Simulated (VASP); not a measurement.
```xyz
2
Lattice="3.7042 0.0000 0.0000 -1.8521 3.2079 0.0000 0.0000 0.0000 6.0026" Properties=species:S:1:pos:R:3 pbc="T T T"
Gd     0.0000     2.1386     1.5007
Gd     1.8521     1.0693     4.5020
```

Calculation: PBEsol GGA, VASP's PBE PAW potentials (set 64) (plane waves; VASP). Run with 300 eV cut-off, 14×14×7 Γ-centred mesh, first-order Methfessel-Paxton smearing of 0.27 eV, potentials Gd.

At this cut-off the stress carries a Pulay error, which pulls relaxed volumes low. Energy and stress use the plane-wave basis of the starting cell. The run has a spin-polarised start.

Q: The ions, cell shape and volume are relaxed. Give the cell that the relaxation ends in.

A: 
```xyz
2
Lattice="3.5279 0.0000 0.0000 -1.7639 3.0552 0.0000 0.0000 0.0000 5.6214" Properties=species:S:1:pos:R:3 pbc="T T T"
Gd     0.0000     2.0368     1.4053
Gd     1.7639     1.0184     4.2160
```
Space group P6_3/mmc (194), at a tolerance of 0.03 Å. The cell ends with 15.11 μB, on the sites 7.00 7.00 μB.

Q: How do energy and volume change from the first to the last step?

A: The energy (σ→0) changes by -76.8 meV/atom and the volume by -15.1 %, in 14 ionic steps.

The structure comes from a computed database's Gd entry; how it stands against other phases isn't given here. This run relaxes it. Symmetry was kept, so distortions that lower it aren't found. The run is one of a series of settings (EDIFFG = -0.01, IBRION = 2, ISIF = 3, NSW = 50 against the base run), some of them coarse on purpose.
